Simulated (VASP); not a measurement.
# LaTiO3 (Pm-3m) in VASP: notebook

The runs below take LaTiO3 through single point, with r2SCAN.

Program: VASP 6.6.1. These are calculated values, not measurements. Logs are shortened: lines on timing, memory, paths and dates and some standing lists are left out, and cuts for length are marked.

**1. The cell of the first run**

It takes space group Pm-3m (No. 221, cubic). The conventional cell has a = 4.185 Å, b = 4.185 Å, c = 4.185 Å, α = 90.00°, β = 90.00°, γ = 90.00°. Within 2.8 Å of Ti (site symmetry m-3m) lie 6 O at 2.09 Å. Within 2.8 Å of O (site symmetry 4/mmm) lie 2 Ti at 2.09 Å. La (site symmetry m-3m) has 12 O at 2.96 Å and 8 Ti at 3.62 Å within 3.9 Å.

**2. Single point, r2SCAN**

POSCAR

```
LaTiO3
1.0
    4.1853619300      0.0000000000      0.0000000000
    0.0000000000      4.1853619300      0.0000000000
    0.0000000000      0.0000000000      4.1853619300
Ti O La
1 3 1
Direct
    0.0000000000      0.0000000000      0.0000000000
    0.5000000000      0.0000000000      0.0000000000
    0.0000000000      0.5000000000      0.0000000000
    0.0000000000      0.0000000000      0.5000000000
    0.5000000000      0.5000000000      0.5000000000
```

INCAR.step1

```
  PREC = Accurate
  ENCUT = 520
  ISMEAR = -1
  SIGMA = 0.1
  LREAL = False
  LASPH = True
  NELM = 80
  NBANDS = 28
  GGA = PE
  ALGO = Normal
  EDIFF = 1E-4
  LWAVE = True
  LCHARG = False
```

INCAR.step2

```
  PREC = Accurate
  ENCUT = 520
  EDIFF = 1E-6
  ISMEAR = -1
  SIGMA = 0.1
  LREAL = False
  LASPH = True
  NELM = 80
  ALGO = Normal
  ISIF = 2
  LWAVE = False
  LCHARG = False
  METAGGA = R2SCAN
  LMIXTAU = True
  NBANDS = 28
  ISTART = 1
```

KPOINTS

```
regular mesh
0
Gamma
  6 6 6
```

Potentials or basis: VASP PAW PBE potentials, release 64 (Ti_sv, O, La).

Launch:

```
> cat potpaw_PBE.64/Ti_sv/POTCAR potpaw_PBE.64/O/POTCAR potpaw_PBE.64/La/POTCAR > POTCAR
> cp INCAR.step1 INCAR
> mpirun -np 1 vasp_std > vasp.out
> cp INCAR.step2 INCAR
> mpirun -np 1 vasp_std > vasp.out
```

OUTCAR:

```text
PREC = Accurate
   ENCUT = 520
   EDIFF = 1E-6
   ISMEAR = -1
   LREAL = False
   LASPH = True
   NELM = 80
   ISIF = 2
   METAGGA = R2SCAN
   ISTART = 1

 ion  position               nearest neighbor table
   1  0.000  0.000  0.000-   2 2.09   3 2.09   4 2.09   4 2.09   3 2.09   2 2.09
   2  0.500  0.000  0.000-   1 2.09   1 2.09
   3  0.000  0.500  0.000-   1 2.09   1 2.09
   4  0.000  0.000  0.500-   1 2.09   1 2.09
   5  0.500  0.500  0.500-

  LATTYP: Found a simple cubic cell.
 ALAT       =     4.1853619300

  Lattice vectors:

 A1 = (   4.1853619300,   0.0000000000,   0.0000000000)
 A2 = (   0.0000000000,   4.1853619300,   0.0000000000)
 A3 = (   0.0000000000,   0.0000000000,   4.1853619300)

Analysis of symmetry for initial positions (statically):
=====================================================================
 Subroutine PRICEL returns:
 Original cell was already a primitive cell.

 Routine SETGRP: Setting up the symmetry group for a
 simple cubic supercell.

 Subroutine GETGRP returns: Found 48 space group operations
 (whereof 48 operations were pure point group operations)
 out of a pool of 48 trial point group operations.

The static configuration has the point symmetry O_h .

Analysis of symmetry for dynamics (positions and initial velocities):
=====================================================================
 Subroutine PRICEL returns:
 Original cell was already a primitive cell.

 Routine SETGRP: Setting up the symmetry group for a
 simple cubic supercell.

 Subroutine GETGRP returns: Found 48 space group operations
 (whereof 48 operations were pure point group operations)
 out of a pool of 48 trial point group operations.

The dynamic configuration has the point symmetry O_h .

 Subroutine INISYM returns: Found 48 space group operations
 (whereof 48 operations are pure point group operations),
 and found     1 'primitive' translations

----------------------------------------------------------------------------------------

                                     Primitive cell

  volume of cell :      73.3161

  direct lattice vectors                    reciprocal lattice vectors
     4.185361930  0.000000000  0.000000000     0.238927963  0.000000000  0.000000000
     0.000000000  4.185361930  0.000000000     0.000000000  0.238927963  0.000000000
     0.000000000  0.000000000  4.185361930     0.000000000  0.000000000  0.238927963

  length of vectors
[... 82 lines left out ...]
   NELM   =     80;   NELMIN=  2; NELMDL=  0     # of ELM steps
   EDIFF  = 0.1E-05   stopping-criterion for ELM
   LREAL  =      F    real-space projection
   EDIFFG = 0.1E-04   stopping-criterion for IOM
   NSW    =      0    number of steps for IOM
   IBRION =     -1    ionic relax: 0-MD 1-quasi-New 2-CG
   NFREE  =      0    steps in history (QN), initial steepest desc. (CG)
   ISIF   =      2    stress and relaxation
   ISYM   =      2    0-nonsym 1-usesym 2-fastsym
   POTIM  = 0.5000    time-step for ionic-motion
   TEBEG  =    0.0;   TEEND  =   0.0 temperature during run
   PSTRESS=    0.0 pullay stress
   NELECT =      41.0000    total number of electrons
   NUPDOWN=      -1.0000    fix difference up-down
   EMIN   =  10.00;   EMAX   =-10.00  energy-range for DOS
   EFERMI =   0.00;   METHOD = LEGACY
   ISMEAR =    -1;   SIGMA  =   0.10  broadening in eV -4-tet -1-fermi 0-gaus
   EFERMI_NEDOS =   21; number of points for ismear=-14 and -15
   IALGO  =     38    algorithm
   IMIX   =      4    mixing-type and parameters
     AMIX     =   0.40;   BMIX     =  1.00
     AMIX_MAG =   1.60;   BMIX_MAG =  1.00
  volume/ion in A,a.u.               =      14.66        98.95
  Fermi-wavevector in a.u.,A,eV,Ry     =   1.348765  2.548797 24.751286  1.819168
  Thomas-Fermi vector in A             =   2.476407
   LORBIT       =      0    0 simple, 1 ext, 2 COOP (PROOUT), +10 PAW based schemes
   METAGGA = R2SCAN    functional components
   LHFCALC =     F    Hartree Fock is set to
   AEXX    =    0.0000 exact exchange contribution
   IVDW    =     0    specifies the selected vdW correction
   LEPSILON=     F    determine dielectric tensor
   LRPA    =     F    only Hartree local field effects (RPA)
 non-spin polarized calculation
  energy-cutoff  :      520.00
  volume of cell :       73.32
 maximum number of plane-waves:      2008
 NGX is ok and might be reduce to    32
   NGX = 15   NGY = 15   NGZ = 15

 number of electron      40.9999997 magnetization

 Free energy of the ion-electron system (eV)
  ---------------------------------------------------
  ext. energy  EPLUGINS =         0.00000000
  ---------------------------------------------------
  free energy    TOTEN  =       -77.06011347 eV

  energy without entropy =      -76.96312438  energy(sigma->0) =      -77.01161892

 E-fermi :   8.6103     XC(G=0): -11.2742

 val. band max:        8.6011720646   @ k =   0.1667   0.1667   0.1667
 cond. band min:       8.6335546508   @ k =   0.1667   0.1667   0.1667
 fundamental gap:      0.0323825862
 Fermi energy:         8.6102757123

 k-point     1 :       0.0000    0.0000    0.0000
  band No.  band energies     occupation
      1     -52.4105      2.00000
      2     -27.5943      2.00000
      3     -27.5943      2.00000
      4     -27.5943      2.00000
      5     -27.1352      2.00000
      6     -12.4262      2.00000
[... 609 lines left out ...]
     27       9.6338      0.00007
     28      10.0234      0.00000

------------------------ aborting loop because EDIFF is reached ----------------------------------------

  FORCE on cell =-STRESS in cart. coord.  units (eV):
  Direction    XX          YY          ZZ          XY          YZ          ZX
  --------------------------------------------------------------------------------------
  -------------------------------------------------------------------------------------
  Total      -11.1042637    -11.1042637    -11.1042637     -0.0000000     -0.0000000     -0.0000000
  in kB     -242.6617295   -242.6617295   -242.6617295     -0.0000000     -0.0000000     -0.0000000
  external PRESSURE =    -242.6617295 kB  Pullay stress =       0.0000000 kB

 VOLUME and BASIS-vectors are now :
 -----------------------------------------------------------------------------
  energy-cutoff  :      520.00
  volume of cell :       73.32
      direct lattice vectors                 reciprocal lattice vectors
     4.185361930  0.000000000  0.000000000     0.238927963  0.000000000  0.000000000
     0.000000000  4.185361930  0.000000000     0.000000000  0.238927963  0.000000000
     0.000000000  0.000000000  4.185361930     0.000000000  0.000000000  0.238927963

 POSITION                                       TOTAL-FORCE (eV/Angst)
 -----------------------------------------------------------------------------------
      0.00000      0.00000      0.00000         0.000000      0.000000      0.000000
      2.09268      0.00000      0.00000         0.000000      0.000000      0.000000
      0.00000      2.09268      0.00000         0.000000      0.000000      0.000000
      0.00000      0.00000      2.09268         0.000000      0.000000      0.000000
      2.09268      2.09268      2.09268         0.000000      0.000000      0.000000
 -----------------------------------------------------------------------------------
    total drift:                                0.000000      0.000000     -0.000000

  FREE ENERGIE OF THE ION-ELECTRON SYSTEM (eV)
  ---------------------------------------------------
  free  energy   TOTEN  =       -77.0601134678 eV

  energy  without entropy=      -76.9631243795  energy(sigma->0) =      -77.01161892
```

OSZICAR.step1:

```text
N       E                     dE             d eps       ncg     rms          rms(c)
DAV:   1     0.451633058267E+03    0.45163E+03   -0.18320E+04  1240   0.211E+03
DAV:   2     0.526206532490E+02   -0.39901E+03   -0.37736E+03  1236   0.427E+02
DAV:   3    -0.433902541906E+02   -0.96011E+02   -0.90989E+02  1612   0.188E+02
DAV:   4    -0.514721447759E+02   -0.80819E+01   -0.80078E+01  1800   0.576E+01
DAV:   5    -0.519327145057E+02   -0.46057E+00   -0.44661E+00  1740   0.116E+01    0.199E+01
DAV:   6    -0.447884815977E+02    0.71442E+01   -0.11506E+02  1896   0.592E+01    0.124E+01
DAV:   7    -0.426662232719E+02    0.21223E+01   -0.19214E+01  1800   0.339E+01    0.532E+00
DAV:   8    -0.427893918998E+02   -0.12317E+00   -0.34313E+00  1936   0.116E+01    0.332E+00
DAV:   9    -0.428652340209E+02   -0.75842E-01   -0.22472E+00  1956   0.109E+01    0.265E+00
DAV:  10    -0.427787535065E+02    0.86481E-01   -0.56968E-01  1852   0.540E+00    0.187E+00
DAV:  11    -0.427355023369E+02    0.43251E-01   -0.60924E-01  1772   0.524E+00    0.110E+00
DAV:  12    -0.427294936084E+02    0.60087E-02   -0.17229E-01  1968   0.324E+00    0.523E-01
DAV:  13    -0.427238855754E+02    0.56080E-02   -0.12749E-02  1784   0.820E-01    0.305E-01
DAV:  14    -0.427216486920E+02    0.22369E-02   -0.92007E-03  2128   0.646E-01    0.338E-02
DAV:  15    -0.427217214956E+02   -0.72804E-04   -0.58359E-04  1436   0.131E-01
   1 F= -.42721721E+02 E0= -.42670527E+02  d E =-.102388E+00
```

Wall time 2.1 min (1 thread of Intel Xeon Platinum 8259CL at 2.50GHz (Skylake/Cascade Lake), shared host); peak memory 0.22 GiB.

What came out:

| Item | Value |
| --- | --- |
| Free energy | -77.0601 eV |
| Pressure | -24.3 GPa |
| Band gap on the k mesh | zero (an odd number of electrons rules out a gap without spin polarisation) |

Levels at points of the mesh, in eV from the Fermi level:
| k point | band 17 | band 18 | band 19 | band 20 | band 21 | band 22 | band 23 | band 24 |
| --- | --- | --- | --- | --- | --- | --- | --- | --- |
| (0.00, 0.00, 0.00) | -4.58 | -3.75 | -3.75 | -3.75 | -0.56 | -0.56 | -0.56 | 0.04 |
| (0.50, 0.00, 0.00) | -5.24 | -5.24 | -4.14 | -4.14 | -0.41 | 0.61 | 0.69 | 0.69 |
| (0.50, 0.50, 0.00) | -5.02 | -4.77 | -4.77 | -3.64 | 0.64 | 0.64 | 0.78 | 0.86 |
| (0.50, 0.50, 0.50) | -6.29 | -3.59 | -3.59 | -3.59 | 0.67 | 0.67 | 0.67 | 0.85 |

Caveat: the cell stands under tension; the PAW data sets were made with another functional, which shifts forces and pressure a little; spin-orbit coupling is left out, which moves the levels of the heavy elements; an odd number of electrons without spin polarisation forces a metal; a magnetic or distorted state may lie lower; semilocal functionals often make such compounds metallic where correlation or magnetic order opens a gap, which also shifts bond lengths.

**3. Single point, r2SCAN, collinear spin**

POSCAR is that of step 2.

INCAR.step1

```
SYSTEM = LaTiO3
ALGO     = Normal         ! electronic algorithm
EDIFF    = 1E-4           ! SCF threshold, eV
ENCUT    = 520            ! plane-wave cutoff, eV
GGA      = PE             ! functional
ISMEAR   = -1             ! smearing method
ISPIN    = 2              ! spin polarisation
LASPH    = .True.         ! aspherical terms in the spheres
LCHARG   = .False.        ! write CHGCAR
LMAXMIX  = 6              ! l up to which the mixer works
LREAL    = .False.        ! projectors in reciprocal space
LWAVE    = .True.         ! write WAVECAR
MAGMOM   = 1 0 0 0 0      ! initial moments
NBANDS   = 32             ! bands
NELM     = 150            ! most SCF steps
PREC     = Accurate       ! precision mode
SIGMA    = 0.1            ! smearing width, eV
```

INCAR.step2

```
SYSTEM = LaTiO3
ALGO     = Normal         ! electronic algorithm
EDIFF    = 1E-6           ! SCF threshold, eV
ENCUT    = 520            ! plane-wave cutoff, eV
ISIF     = 2              ! what is computed and relaxed
ISMEAR   = -1             ! smearing method
ISPIN    = 2              ! spin polarisation
ISTART   = 1            
LASPH    = .True.         ! aspherical terms in the spheres
LCHARG   = .False.        ! write CHGCAR
LMAXMIX  = 6              ! l up to which the mixer works
LMIXTAU  = .True.       
LORBIT   = 11             ! projections on sites
LREAL    = .False.        ! projectors in reciprocal space
LWAVE    = .False.        ! write WAVECAR
MAGMOM   = 1 0 0 0 0      ! initial moments
METAGGA  = R2SCAN         ! meta-GGA
NBANDS   = 32             ! bands
NELM     = 150            ! most SCF steps
PREC     = Accurate       ! precision mode
SIGMA    = 0.1            ! smearing width, eV
```

KPOINTS

```
k-points
0
Gamma
  6 6 6
  0 0 0
```

Potentials or basis: VASP PAW PBE potentials, release 64 (Ti_sv, O, La).

Launch:

```
> cat potpaw_PBE.64/Ti_sv/POTCAR potpaw_PBE.64/O/POTCAR potpaw_PBE.64/La/POTCAR > POTCAR
> cp INCAR.step1 INCAR
> mpirun -np 1 vasp_std > vasp.out
> cp INCAR.step2 INCAR
> mpirun -np 1 vasp_std > vasp.out
```

Wall time 5.1 min (1 thread of Intel Xeon Platinum 8259CL at 2.50GHz (Skylake/Cascade Lake), shared host); peak memory 0.28 GiB.

Results (log left out):

```
Free energy                                           : -77.0601 eV
Pressure                                              : -24.2 GPa
Net moment                                            : 0.00 μB per cell
Valence electrons inside the program's atomic spheres : Ti 10.04; O 4.99; La 8.22
```

Levels at points of the mesh, in eV from the Fermi level:
Spin up:
```
           k point  band 17  band 18  band 19  band 20  band 21  band 22  band 23  band 24
(0.00, 0.00, 0.00)    -4.58    -3.75    -3.75    -3.75    -0.56    -0.56    -0.56     0.04
(0.50, 0.00, 0.00)    -5.24    -5.24    -4.14    -4.14    -0.41     0.61     0.69     0.69
(0.50, 0.50, 0.00)    -5.02    -4.77    -4.77    -3.64     0.64     0.64     0.78     0.86
(0.50, 0.50, 0.50)    -6.29    -3.59    -3.59    -3.59     0.67     0.67     0.67     0.85
```
Spin down:
```tsv
k point	band 16	band 17	band 18	band 19	band 20	band 21	band 22	band 23	band 24	band 25
(0.00, 0.00, 0.00)	-4.58	-4.58	-3.75	-3.75	-3.75	-0.56	-0.56	-0.56	0.04	0.04
(0.50, 0.00, 0.00)	-5.35	-5.24	-5.24	-4.14	-4.14	-0.41	0.61	0.69	0.69	0.80
(0.50, 0.50, 0.00)	-5.80	-5.02	-4.77	-4.77	-3.64	0.64	0.64	0.78	0.86	0.86
(0.50, 0.50, 0.50)	-6.29	-6.29	-3.59	-3.59	-3.59	0.67	0.67	0.67	0.85	1.02
```

Caveat: the cell stands under tension; the PAW data sets were made with another functional, which shifts forces and pressure a little; spin-orbit coupling is left out, which moves the levels of the heavy elements; semilocal functionals often make such compounds metallic where correlation or magnetic order opens a gap, which also shifts bond lengths.

The gap in the log of VASP goes by the Fermi energy; the results here count the filled bands.